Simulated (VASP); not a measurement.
OSZICAR of a VASP run on MnBr₂ (space group P-3m1):

**OSZICAR**
```
...
  Direction:   3
       N       E                     dE             d eps       ncg     rms
RMM:   1    -0.122670385278E+03   -0.12267E+03   -0.66747E+03  3098   0.106E+03
RMM:   2    -0.133503039720E+03   -0.10833E+02   -0.62357E+01  3870   0.458E+01
RMM:   3    -0.133891031697E+03   -0.38799E+00   -0.36961E+00  3786   0.102E+01
RMM:   4    -0.133925103938E+03   -0.34072E-01   -0.20132E-01  4179   0.252E+00
RMM:   5    -0.133926848049E+03   -0.17441E-02   -0.13840E-02  4116   0.533E-01
RMM:   6    -0.133926926796E+03   -0.78747E-04   -0.11004E-03  4229   0.142E-01
RMM:   7    -0.133926931669E+03   -0.48730E-05   -0.11321E-04  4365   0.348E-02
RMM:   8    -0.133926930712E+03    0.95647E-06   -0.28807E-05  4356   0.871E-03
RMM:   9    -0.133926929462E+03    0.12507E-05   -0.12776E-05  4297   0.319E-03
RMM:  10    -0.133926929450E+03    0.12114E-07    0.22162E-05  3888   0.174E-03
RMM:  11    -0.133926928724E+03    0.72543E-06    0.32061E-05  3283   0.138E-03
RMM:  12    -0.133926929160E+03   -0.43632E-06   -0.41351E-05  2560   0.130E-03
RMM:  13    -0.133926929531E+03   -0.37049E-06   -0.65926E-05  2239   0.129E-03
RMM:  14    -0.133926929436E+03    0.94718E-07   -0.23604E-04  2160   0.129E-03
 Linear response to external field (no local field effect), progress :
  Direction:   1
       N       E                     dE             d eps       ncg     rms          rms(c)
RMM:   1    -0.812647228278E+00   -0.81265E+00   -0.27054E+00  3950   0.144E+01
RMM:   2    -0.911703484580E+00   -0.99056E-01   -0.77851E-02  3669   0.154E+00
RMM:   3    -0.912725902983E+00   -0.10224E-02   -0.45302E-03  3665   0.312E-01
RMM:   4    -0.912768795984E+00   -0.42893E-04   -0.31112E-04  3996   0.775E-02
RMM:   5    -0.912772511067E+00   -0.37151E-05   -0.19752E-05  4089   0.172E-02
RMM:   6    -0.912772680757E+00   -0.16969E-06   -0.15900E-06  4061   0.412E-03
RMM:   7    -0.912772691054E+00   -0.10297E-07   -0.23900E-07  3925   0.946E-04
RMM:   8    -0.912772692040E+00   -0.98667E-09    0.17385E-07  3266   0.273E-04
RMM:   9    -0.912772690818E+00    0.12229E-08   -0.18660E-07  2318   0.134E-04
RMM:  10    -0.912772690122E+00    0.69601E-09   -0.10832E-06  1981   0.110E-04
RMM:  11    -0.912772690468E+00   -0.34647E-09    0.14829E-08  1753   0.107E-04
 Linear response to external field (no local field effect), progress :
  Direction:   2
       N       E                     dE             d eps       ncg     rms          rms(c)
RMM:   1    -0.872325422647E+00   -0.87233E+00   -0.29458E+00  3959   0.145E+01
RMM:   2    -0.978945732355E+00   -0.10662E+00   -0.76006E-02  3738   0.156E+00
RMM:   3    -0.979994263089E+00   -0.10485E-02   -0.47613E-03  3701   0.316E-01
RMM:   4    -0.980049609346E+00   -0.55346E-04   -0.34300E-04  3969   0.783E-02
RMM:   5    -0.980053728445E+00   -0.41191E-05   -0.21669E-05  4114   0.180E-02
RMM:   6    -0.980053928212E+00   -0.19977E-06   -0.14487E-06  4161   0.420E-03
RMM:   7    -0.980053937144E+00   -0.89315E-08   -0.75562E-08  3967   0.901E-04
 Linear response to external field (no local field effect), progress :
  Direction:   3
       N       E                     dE             d eps       ncg     rms          rms(c)
RMM:   1    -0.766434337604E+00   -0.76643E+00   -0.24746E+00  3704   0.143E+01
RMM:   2    -0.843540709093E+00   -0.77106E-01   -0.73452E-02  3742   0.146E+00
RMM:   3    -0.844400675752E+00   -0.85997E-03   -0.48453E-03  3766   0.303E-01
RMM:   4    -0.844450832448E+00   -0.50157E-04   -0.35837E-04  3974   0.728E-02
RMM:   5    -0.844454718007E+00   -0.38856E-05   -0.21415E-05  4116   0.165E-02
RMM:   6    -0.844454922924E+00   -0.20492E-06   -0.99754E-07  4056   0.361E-03
RMM:   7    -0.844454931276E+00   -0.83521E-08   -0.14950E-07  3883   0.872E-04
RMM:   8    -0.844454934318E+00   -0.30422E-08   -0.31639E-07  3158   0.293E-04
RMM:   9    -0.844454934172E+00    0.14644E-09   -0.61206E-08  2253   0.156E-04
 Linear response to external field, progress :
  Direction:   1
       N       E                     dE             d eps       ncg     rms          rms(c)
RMM:   1    -0.842045214242E+00   -0.84205E+00   -0.28212E+00  8462   0.144E+01
RMM:   2    -0.945318066057E+00   -0.10327E+00   -0.78561E-02  7840   0.154E+00    0.183E+00
RMM:   3    -0.907287981610E+00    0.38030E-01   -0.10133E-01  7770   0.166E+00    0.913E-01
RMM:   4    -0.907171401775E+00    0.11658E-03   -0.65594E-02  8492   0.116E+00    0.377E-01
RMM:   5    -0.920021548482E+00   -0.12850E-01   -0.33075E-03  8492   0.426E-01    0.153E-01
RMM:   6    -0.925942266363E+00   -0.59207E-02   -0.58980E-04  8849   0.165E-01    0.698E-02
RMM:   7    -0.927839286807E+00   -0.18970E-02   -0.87586E-05  8139   0.660E-02    0.160E-02
RMM:   8    -0.927796162564E+00    0.43124E-04   -0.99879E-07  8627   0.184E-02    0.861E-03
RMM:   9    -0.927991902319E+00   -0.19574E-03   -0.39309E-06  8472   0.130E-02    0.393E-03
RMM:  10    -0.928085960280E+00   -0.94058E-04    0.61685E-07  8598   0.418E-03    0.101E-03
RMM:  11    -0.928085492599E+00    0.46768E-06   -0.16334E-06  8992   0.197E-03    0.275E-04
RMM:  12    -0.928085673616E+00   -0.18102E-06    0.13684E-07  8945   0.612E-04    0.193E-04
RMM:  13    -0.928087047519E+00   -0.13739E-05    0.99266E-08  8823   0.360E-04    0.552E-05
RMM:  14    -0.928087634436E+00   -0.58692E-06    0.79011E-08  7962   0.166E-04    0.444E-05
RMM:  15    -0.928087492594E+00    0.14184E-06    0.34116E-08  6369   0.121E-04    0.178E-05
RMM:  16    -0.928087262790E+00    0.22980E-06    0.22289E-08  6943   0.128E-04    0.907E-06
 Linear response to external field, progress :
  Direction:   2
       N       E                     dE             d eps       ncg     rms          rms(c)
RMM:   1    -0.844818890015E+00   -0.84482E+00   -0.28489E+00  8460   0.144E+01
RMM:   2    -0.945326711119E+00   -0.10051E+00   -0.78201E-02  7865   0.153E+00    0.183E+00
RMM:   3    -0.907300963115E+00    0.38026E-01   -0.10168E-01  7922   0.166E+00    0.912E-01
RMM:   4    -0.907230556787E+00    0.70406E-04   -0.65898E-02  8519   0.116E+00    0.376E-01
RMM:   5    -0.920036875282E+00   -0.12806E-01   -0.34558E-03  8588   0.431E-01    0.154E-01
RMM:   6    -0.925932912758E+00   -0.58960E-02   -0.57478E-04  8896   0.165E-01    0.698E-02
RMM:   7    -0.927850835699E+00   -0.19179E-02   -0.66840E-05  8162   0.663E-02    0.162E-02
RMM:   8    -0.927800963245E+00    0.49872E-04   -0.74038E-06  8688   0.184E-02    0.865E-03
RMM:   9    -0.927987337596E+00   -0.18637E-03   -0.41765E-06  8518   0.125E-02    0.393E-03
RMM:  10    -0.928086605904E+00   -0.99268E-04    0.20101E-06  8610   0.397E-03    0.105E-03
RMM:  11    -0.928086953980E+00   -0.34808E-06   -0.10065E-06  8921   0.192E-03    0.268E-04
RMM:  12    -0.928086697376E+00    0.25660E-06    0.13192E-07  8936   0.640E-04    0.193E-04
RMM:  13    -0.928088072678E+00   -0.13753E-05    0.22375E-08  8736   0.352E-04    0.531E-05
RMM:  14    -0.928088706989E+00   -0.63431E-06   -0.15229E-07  7973   0.170E-04    0.435E-05
RMM:  15    -0.928088544538E+00    0.16245E-06   -0.43469E-08  6244   0.121E-04    0.163E-05
RMM:  16    -0.928088342633E+00    0.20191E-06   -0.41227E-08  6750   0.125E-04    0.868E-06
 Linear response to external field, progress :
  Direction:   3
       N       E                     dE             d eps       ncg     rms          rms(c)
RMM:   1    -0.766434337604E+00   -0.76643E+00   -0.24746E+00  3704   0.143E+01
RMM:   2    -0.843541884140E+00   -0.77108E-01   -0.73461E-02  3734   0.146E+00    0.228E+00
RMM:   3    -0.694418562674E+00    0.14912E+00   -0.18383E-01  3675   0.200E+00    0.123E+00
RMM:   4    -0.674153516341E+00    0.20265E-01   -0.10907E-01  3964   0.132E+00    0.844E-01
RMM:   5    -0.679930909110E+00   -0.57774E-02   -0.10067E-02  3846   0.418E-01    0.331E-01
RMM:   6    -0.688848175007E+00   -0.89173E-02   -0.45154E-03  3854   0.316E-01    0.101E-01
RMM:   7    -0.689377993733E+00   -0.52982E-03   -0.38754E-04  3925   0.101E-01    0.514E-02
RMM:   8    -0.689873574225E+00   -0.49558E-03   -0.69058E-05  3958   0.425E-02    0.223E-02
RMM:   9    -0.690419205865E+00   -0.54563E-03   -0.21897E-05  3739   0.239E-02    0.661E-03
RMM:  10    -0.690498313897E+00   -0.79108E-04   -0.70044E-06  3969   0.855E-03    0.491E-03
RMM:  11    -0.690511422064E+00   -0.13108E-04    0.35395E-07  3968   0.298E-03    0.184E-03
RMM:  12    -0.690510791073E+00    0.63099E-06    0.29226E-06  4033   0.183E-03    0.429E-04
RMM:  13    -0.690511144948E+00   -0.35388E-06    0.84556E-07  3998   0.537E-04    0.227E-04
RMM:  14    -0.690509450091E+00    0.16949E-05    0.15833E-06  4005   0.320E-04    0.577E-05
RMM:  15    -0.690508948605E+00    0.50149E-06    0.19453E-06  2839   0.144E-04    0.270E-05
RMM:  16    -0.690508855015E+00    0.93590E-07    0.12891E-06  1412   0.107E-04    0.170E-05
RMM:  17    -0.690508857349E+00   -0.23343E-08    0.10255E-06  1196   0.104E-04    0.392E-06
```

**Question.** Which electronic solver shows in the log?

**Answer.** It is RMM-DIIS, which VASP uses here for the linear response to an electric field. These lines don't tell the ground state's solver: the INCAR had ALGO = Normal, which stands for blocked Davidson there.

**Question.** Did the run reach self-consistency? (The energies in the log's last blocks belong to the linear response and aren't total energies.)

**Answer.** The run converged. It stopped with EDIFF = 1E-8, NELM = 100 (LDA (Ceperley-Alder, Perdew-Zunger), plane waves, VASP's LDA PAW potentials (set 64)).  The run has a spin-polarised start. Other spin orders were not tried in this run.

The structure comes from a computed database's MnBr2 entry (P-3m1); how it stands against other phases isn't given here. It was relaxed first, which changed the volume by -14 %.
